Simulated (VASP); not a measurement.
VASP runs on VN (rock salt) share one base input (PBE GGA, plane waves, VASP's PBE PAW potentials (set 64)) and change the settings named in each case.

**KPOINTS**
```
Regular mesh
0
G
14 14 14
0 0 0
```

INCAR:
```
# general
SYSTEM   =  VN
PREC     =  Accurate
ENCUT    =  520
LREAL    =  .FALSE.
LASPH    =  .TRUE.   # aspherical one-centre terms

# electronic loop
EDIFF    =  1E-6   # SCF stop (eV)
NELM     =  100   # most electronic steps
ALGO     =  Normal   # blocked Davidson
LMAXMIX  =  4   # l cut-off of mixed one-centre charges

# smearing
ISMEAR   =  1
SIGMA    =  0.1   # width (eV)

# functional
GGA      =  PE   # PBE

# ions
ISIF     =  2   # forces and stress, cell fixed

# output
LWAVE    =  .FALSE.
LCHARG   =  .FALSE.
```

**POSCAR**
```
VN
1
    0.0000000000     2.1314180000     2.0448340000
    2.0216050000     0.0000000000     2.0448340000
    2.0216050000     2.1314180000     0.0000000000
V N
1 1
Direct
  0.0000000000   0.0000000000   0.0000000000
  0.4764940000   0.5235060000   0.5235060000
```

POTCAR, in this order: V_sv N (PBE.64 set). Program: vasp_std.

| change | E(σ→0) (eV/atom) | pressure (GPa) | −TS (eV) |
|---|---|---|---|
| base run | -9.6151 | 0.83 | 0.0003 |
| LDAU = .TRUE., LDAUJ = 0 0, LDAUL = 2 -1, LDAUTYPE = 2, LDAUU = 1.0 0 | -9.0745 | [?] | 0.0005 |
| LDAU = .TRUE., LDAUJ = 0 0, LDAUL = 2 -1, LDAUTYPE = 2, LDAUU = 2.0 0 | -8.5366 | 5.96 | 0.0008 |
| LDAU = .TRUE., LDAUJ = 0 0, LDAUL = 2 -1, LDAUTYPE = 2, LDAUU = 3.0 0 | -8.0016 | 8.67 | 0.0008 |
| LDAU = .TRUE., LDAUJ = 0 0, LDAUL = 2 -1, LDAUTYPE = 2, LDAUU = 4.0 0 | -7.4698 | 11.58 | 0.0005 |
| LDAU = .TRUE., LDAUJ = 0 0, LDAUL = 2 -1, LDAUTYPE = 2, LDAUU = 5.0 0 | -6.9420 | 14.85 | 0.0004 |
| LDAU = .TRUE., LDAUJ = 0 0, LDAUL = 2 -1, LDAUTYPE = 2, LDAUU = 6.0 0 | -6.4203 | 18.89 | 0.0009 |
| LDAU = .TRUE., LDAUJ = 0 0, LDAUL = 2 -1, LDAUTYPE = 2, LDAUU = 8.0 0 | -5.3907 | 27.74 | 0.0001 |
| LDAU = .TRUE., LDAUJ = 0 0, LDAUL = 2 -1, LDAUTYPE = 2, LDAUU = 5.0 0, LMAXMIX = 2 | -6.9420 | 14.85 | 0.0004 |

Task: Fill in the missing entries.

Result: 
- LDAU = .TRUE., LDAUJ = 0 0, LDAUL = 2 -1, LDAUTYPE = 2, LDAUU = 1.0 0, pressure (GPa): 3.36

Energies of different potentials or functionals have different zeros.

Left out are runs that ran out of time, are held back, or changed the cell or the kind of run, fixed moments of cells without a moment, rows past the twelfth, gaps on odd meshes, pressures of charged cells and columns that move by less than the noise.

The compound is VN in the rock salt structure, which distorts at low temperature. The cell was not relaxed at this level, it is distorted from the ideal structure. The run is not spin-polarised, so no magnetic state was tried. VASP warned that the highest band is occupied, so more bands are needed.
